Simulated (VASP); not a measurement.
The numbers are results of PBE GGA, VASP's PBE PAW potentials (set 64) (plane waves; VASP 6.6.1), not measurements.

The input files of a VASP run:

KPOINTS:
```
Automatic mesh
0
Gamma
12 12 12
0 0 0
```

### POSCAR
```
Sn
1
   -2.8635000000     2.8411840000     1.5992990000
    2.8635000000    -2.8411840000     1.5992990000
    2.8635000000     2.8411840000    -1.5992990000
Sn
2
Direct
  0.2500000000   0.7500000000   0.5000000000
 -0.0000000000   0.0056100000   0.0056100000
```

**INCAR**
```
LASPH  =  T
GGA  =  PE
ISMEAR  =  1   ! Methfessel-Paxton
ALGO  =  Normal
SIGMA  =  0.1   ! width (eV)
EDIFF  =  1E-6   ! SCF stop (eV)
LCHARG  =  F
SYSTEM  =  Sn
ISIF  =  2
LWAVE  =  F
LREAL  =  F   ! projection in real space or not
NELM  =  100
LMAXMIX  =  4   ! l cut-off of mixed one-centre charges
PREC  =  Accurate
ENCUT  =  400
```

POTCAR, in this order: Sn_d (PBE.64 set). Program: vasp_std.

Output of the run:

OSZICAR:
```
       N       E                     dE             d eps       ncg     rms          rms(c)
DAV:   1     0.186822759497E+03    0.18682E+03   -0.13145E+04 17226   0.213E+03
DAV:   2     0.862201207294E+01   -0.17820E+03   -0.17614E+03 17198   0.409E+02
DAV:   3    -0.710201914042E+01   -0.15724E+02   -0.15556E+02 19824   0.130E+02
DAV:   4    -0.753738462358E+01   -0.43537E+00   -0.43423E+00 19612   0.239E+01
DAV:   5    -0.755377178235E+01   -0.16387E-01   -0.16385E-01 23108   0.412E+00    0.260E+00
DAV:   6    -0.753377319335E+01    0.19999E-01   -0.34406E-02 22454   0.300E+00    0.146E+00
DAV:   7    -0.752751019679E+01    0.62630E-02   -0.23243E-02 22252   0.240E+00    0.169E-01
DAV:   8    -0.752740393707E+01    0.10626E-03   -0.24135E-03 19944   0.726E-01    0.329E-02
DAV:   9    -0.752741320836E+01   -0.92713E-05   -0.69660E-05 21288   0.906E-02    0.142E-02
DAV:  10    -0.752741081568E+01    0.23927E-05   -0.81572E-06 20952   0.392E-02    0.281E-03
DAV:  11    -0.752741079792E+01    0.17753E-07   -0.41523E-07  9328   0.973E-03
   1 F= -.75274108E+01 E0= -.75273537E+01  d E =-.171240E-03
```

OUTCAR:
```
------------------------ aborting loop because EDIFF is reached ----------------------------------------
  FORCE on cell =-STRESS in cart. coord.  units (eV):
  Direction    XX          YY          ZZ          XY          YZ          ZX
  --------------------------------------------------------------------------------------
  Total        1.8872831      2.2668397      0.9770682      0.0000000      0.0000000      0.1017785
  in kB       58.0980333     69.7822850     30.0780199      0.0000000      0.0000000      3.1331458
  external PRESSURE =      52.6527794 kB  Pullay stress =       0.0000000 kB
  volume of cell :       52.05
      direct lattice vectors                 reciprocal lattice vectors
    -2.863500000  2.841184000  1.599299000     0.000000000  0.175982970  0.312636974
     2.863500000 -2.841184000  1.599299000     0.174611489  0.000000000  0.312636974
     2.863500000  2.841184000 -1.599299000     0.174611489  0.175982970  0.000000000
 POSITION                                       TOTAL-FORCE (eV/Angst)
 -----------------------------------------------------------------------------------
      2.86350      0.00000      0.79965         0.156343      0.000000     -0.027385
      0.03213      0.00000      0.00000        -0.156343     -0.000000      0.027385
 -----------------------------------------------------------------------------------
    total drift:                                0.000183      0.000002      0.000001
  FREE ENERGIE OF THE ION-ELECTRON SYSTEM (eV)
  ---------------------------------------------------
  free  energy   TOTEN  =        -7.5274107979 eV

  energy  without entropy=       -7.5272395578  energy(sigma->0) =       -7.52735372
```
(Selected blocks of OUTCAR.)

The compound is Sn in the beta structure. The cell was not relaxed at this level.
